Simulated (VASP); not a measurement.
# Cs3TeCl (Pm-3m) in VASP: single point with LDA

Aim: the single point of Cs3TeCl with LDA.

All numbers are computed with VASP 6.6.1; they aren't measurements. Logs are shortened: lines on timing, memory, paths and dates and some standing lists are left out, and cuts for length are marked.

## Step 1: The cell of the first run

Symmetry: Pm-3m, No. 221, cubic system. The conventional cell has a = 7.372 Å, b = 7.372 Å, c = 7.372 Å, α = 90.00°, β = 90.00°, γ = 90.00°. Te (site symmetry m-3m) has 6 Cs at 3.69 Å within 4.8 Å. Within 4.8 Å of Cs (site symmetry 4/mmm) lie 2 Te at 3.69 Å.

## Step 2: Single point, LDA

INCAR

```
ALGO = Normal
EDIFF = 1E-7
ENCUT = 520
ISIF = 2
ISMEAR = 0
LASPH = True
LCHARG = False
LREAL = False
LWAVE = False
NBANDS = 28
NELM = 60
PREC = Accurate
SIGMA = 0.1
```

KPOINTS

```
k-points
0
Gamma
  4 4 4
```

POSCAR

```
Cs3TeCl
1.0
    7.3720000000      0.0000000000      0.0000000000
    0.0000000000      7.3720000000      0.0000000000
    0.0000000000      0.0000000000      7.3720000000
Cl Te Cs
1 1 3
Direct
    0.0000000000      0.0000000000      0.0000000000
    0.5000000000      0.5000000000      0.5000000000
    0.5000000000      0.5000000000      0.0000000000
    0.5000000000      0.0000000000      0.5000000000
    0.0000000000      0.5000000000      0.5000000000
```

Potentials or basis: VASP PAW LDA potentials, release 64 (Cl, Te, Cs_sv).

Run with:

```bash
$ cat potpaw_LDA.64/Cl/POTCAR potpaw_LDA.64/Te/POTCAR potpaw_LDA.64/Cs_sv/POTCAR > POTCAR
$ mpirun -np 1 vasp_std > vasp.out
```

OUTCAR:

```text
EDIFF = 1E-7
   ENCUT = 520
   ISIF = 2
   ISMEAR = 0
   LASPH = True
   LREAL = False
   NELM = 60
   PREC = Accurate

 ion  position               nearest neighbor table
   1  0.000  0.000  0.000-
   2  0.500  0.500  0.500-
   3  0.500  0.500  0.000-
   4  0.500  0.000  0.500-
   5  0.000  0.500  0.500-

  LATTYP: Found a simple cubic cell.
 ALAT       =     7.3720000000

  Lattice vectors:

 A1 = (   7.3720000000,   0.0000000000,   0.0000000000)
 A2 = (   0.0000000000,   7.3720000000,   0.0000000000)
 A3 = (   0.0000000000,   0.0000000000,   7.3720000000)

Analysis of symmetry for initial positions (statically):
=====================================================================
 Subroutine PRICEL returns:
 Original cell was already a primitive cell.

 Routine SETGRP: Setting up the symmetry group for a
 simple cubic supercell.

 Subroutine GETGRP returns: Found 48 space group operations
 (whereof 48 operations were pure point group operations)
 out of a pool of 48 trial point group operations.

The static configuration has the point symmetry O_h .

Analysis of symmetry for dynamics (positions and initial velocities):
=====================================================================
 Subroutine PRICEL returns:
 Original cell was already a primitive cell.

 Routine SETGRP: Setting up the symmetry group for a
 simple cubic supercell.

 Subroutine GETGRP returns: Found 48 space group operations
 (whereof 48 operations were pure point group operations)
 out of a pool of 48 trial point group operations.

The dynamic configuration has the point symmetry O_h .

 Subroutine INISYM returns: Found 48 space group operations
 (whereof 48 operations are pure point group operations),
 and found     1 'primitive' translations

----------------------------------------------------------------------------------------

                                     Primitive cell

  volume of cell :     400.6415

[... 71 lines left out ...]
   ISTART =      0    job   : 0-new  1-cont  2-samecut
   ICHARG =      2    charge: 1-file 2-atom 10-const
   ISPIN  =      1    spin polarized calculation?
   LNONCOLLINEAR =      F non collinear calculations
   LSORBIT =      F    spin-orbit coupling
   LASPH  =      T    aspherical Exc in radial PAW
   ENCUT  =  520.0 eV  38.22 Ry    6.18 a.u.  13.71 13.71 13.71*2*pi/ulx,y,z
   NELM   =     60;   NELMIN=  2; NELMDL= -5     # of ELM steps
   EDIFF  = 0.1E-06   stopping-criterion for ELM
   LREAL  =      F    real-space projection
   EDIFFG = 0.1E-05   stopping-criterion for IOM
   NSW    =      0    number of steps for IOM
   IBRION =     -1    ionic relax: 0-MD 1-quasi-New 2-CG
   NFREE  =      0    steps in history (QN), initial steepest desc. (CG)
   ISIF   =      2    stress and relaxation
   ISYM   =      2    0-nonsym 1-usesym 2-fastsym
   POTIM  = 0.5000    time-step for ionic-motion
   TEBEG  =    0.0;   TEEND  =   0.0 temperature during run
   PSTRESS=    0.0 pullay stress
   NELECT =      40.0000    total number of electrons
   NUPDOWN=      -1.0000    fix difference up-down
   EMIN   =  10.00;   EMAX   =-10.00  energy-range for DOS
   EFERMI =   0.00;   METHOD = LEGACY
   ISMEAR =     0;   SIGMA  =   0.10  broadening in eV -4-tet -1-fermi 0-gaus
   EFERMI_NEDOS =   21; number of points for ismear=-14 and -15
   IALGO  =     38    algorithm
   IMIX   =      4    mixing-type and parameters
     AMIX     =   0.40;   BMIX     =  1.00
     AMIX_MAG =   1.60;   BMIX_MAG =  1.00
  volume/ion in A,a.u.               =      80.13       540.73
  Fermi-wavevector in a.u.,A,eV,Ry     =   0.759468  1.435186  7.847728  0.576792
  Thomas-Fermi vector in A             =   1.858269
   LORBIT       =      0    0 simple, 1 ext, 2 COOP (PROOUT), +10 PAW based schemes
   GGA     = CA    functional components
   LHFCALC =     F    Hartree Fock is set to
   AEXX    =    0.0000 exact exchange contribution
   IVDW    =     0    specifies the selected vdW correction
   LEPSILON=     F    determine dielectric tensor
   LRPA    =     F    only Hartree local field effects (RPA)
 non-spin polarized calculation
 Gauss-broadening in eV      SIGMA  =   0.10
  energy-cutoff  :      520.00
  volume of cell :      400.64
 maximum number of plane-waves:     10827
 NGX is ok and might be reduce to    56
   NGX = 27   NGY = 27   NGZ = 27

 number of electron      39.9999984 magnetization

 Free energy of the ion-electron system (eV)
  ---------------------------------------------------
  ext. energy  EPLUGINS =         0.00000000
  ---------------------------------------------------
  free energy    TOTEN  =       -13.99485723 eV

  energy without entropy =      -13.99485723  energy(sigma->0) =      -13.99485723

 E-fermi :  -0.3789     XC(G=0):  -5.6964

 val. band max:       -0.8471639414   @ k =   0.0000   0.0000   0.0000
 cond. band min:       0.4273390797   @ k =   0.0000   0.0000   0.0000
 fundamental gap:      1.2745030212
 Fermi energy:        -0.3788811149

 k-point     1 :       0.0000    0.0000    0.0000
  band No.  band energies     occupation
      1     -22.8971      2.00000
      2     -22.8836      2.00000
      3     -22.8836      2.00000
      4     -13.5223      2.00000
      5      -9.8150      2.00000
      6      -9.8150      2.00000
[... 299 lines left out ...]
     27       2.9475      0.00000
     28       3.3650      0.00000

------------------------ aborting loop because EDIFF is reached ----------------------------------------

  FORCE on cell =-STRESS in cart. coord.  units (eV):
  Direction    XX          YY          ZZ          XY          YZ          ZX
  --------------------------------------------------------------------------------------
  -------------------------------------------------------------------------------------
  Total       -2.0546663     -2.0546663     -2.0546663      0.0000000     -0.0000000      0.0000000
  in kB       -8.2166712     -8.2166712     -8.2166712      0.0000000     -0.0000000      0.0000000
  external PRESSURE =      -8.2166712 kB  Pullay stress =       0.0000000 kB

 VOLUME and BASIS-vectors are now :
 -----------------------------------------------------------------------------
  energy-cutoff  :      520.00
  volume of cell :      400.64
      direct lattice vectors                 reciprocal lattice vectors
     7.372000000  0.000000000  0.000000000     0.135648399  0.000000000  0.000000000
     0.000000000  7.372000000  0.000000000     0.000000000  0.135648399  0.000000000
     0.000000000  0.000000000  7.372000000     0.000000000  0.000000000  0.135648399

 POSITION                                       TOTAL-FORCE (eV/Angst)
 -----------------------------------------------------------------------------------
      0.00000      0.00000      0.00000         0.000000      0.000000      0.000000
      3.68600      3.68600      3.68600         0.000000      0.000000      0.000000
      3.68600      3.68600      0.00000         0.000000      0.000000      0.000000
      3.68600      0.00000      3.68600         0.000000      0.000000      0.000000
      0.00000      3.68600      3.68600         0.000000      0.000000      0.000000
 -----------------------------------------------------------------------------------
    total drift:                               -0.000000      0.000000     -0.000000

  FREE ENERGIE OF THE ION-ELECTRON SYSTEM (eV)
  ---------------------------------------------------
  free  energy   TOTEN  =       -13.9948572341 eV

  energy  without entropy=      -13.9948572341  energy(sigma->0) =      -13.99485723
```

OSZICAR:

```text
N       E                     dE             d eps       ncg     rms          rms(c)
DAV:   1     0.291249858330E+03    0.29125E+03   -0.13701E+04   560   0.107E+03
DAV:   2     0.226967468722E+02   -0.26855E+03   -0.26175E+03   856   0.185E+02
DAV:   3    -0.157636801718E+02   -0.38460E+02   -0.38381E+02   640   0.767E+01
DAV:   4    -0.165966629979E+02   -0.83298E+00   -0.83255E+00   720   0.140E+01
DAV:   5    -0.166076703374E+02   -0.11007E-01   -0.11007E-01   792   0.155E+00    0.427E+00
DAV:   6    -0.145000225117E+02    0.21076E+01   -0.35999E+00   600   0.471E+00    0.297E+00
DAV:   7    -0.140166115744E+02    0.48341E+00   -0.15526E+00   780   0.310E+00    0.177E+00
DAV:   8    -0.139860771510E+02    0.30534E-01   -0.11745E-01   668   0.135E+00    0.564E-01
DAV:   9    -0.139904953570E+02   -0.44182E-02   -0.83215E-02   712   0.886E-01    0.411E-01
DAV:  10    -0.139935619195E+02   -0.30666E-02   -0.25940E-02   604   0.454E-01    0.106E-01
DAV:  11    -0.139945430255E+02   -0.98111E-03   -0.62403E-03   640   0.270E-01    0.835E-02
DAV:  12    -0.139947618383E+02   -0.21881E-03   -0.57990E-04   712   0.681E-02    0.400E-02
DAV:  13    -0.139949683936E+02   -0.20656E-03   -0.10306E-03   616   0.917E-02    0.423E-02
DAV:  14    -0.139948577502E+02    0.11064E-03   -0.41279E-04   700   0.573E-02    0.131E-02
DAV:  15    -0.139948570788E+02    0.67147E-06   -0.35653E-05   712   0.171E-02    0.104E-02
DAV:  16    -0.139948574298E+02   -0.35100E-06   -0.22261E-06   620   0.483E-03    0.601E-03
DAV:  17    -0.139948572541E+02    0.17567E-06   -0.41544E-07   748   0.204E-03    0.342E-03
DAV:  18    -0.139948572341E+02    0.19978E-07   -0.22031E-07   560   0.156E-03
   1 F= -.13994857E+02 E0= -.13994857E+02  d E =-.849940E-12
```

Wall time 97 s (1 thread of Intel Xeon Platinum 8375C at 2.90GHz (Ice Lake), shared host); peak memory 0.39 GiB.

What came out:

```yaml
Free_energy: -13.9949 eV
Pressure: -0.8 GPa
Band_gap_on_the_k_mesh: 1.27 eV, direct
```

Caveat: spin-orbit coupling is left out, which moves the levels of the heavy elements. Expect the measured gap to be larger: semilocal functionals such as LDA lack the derivative discontinuity.
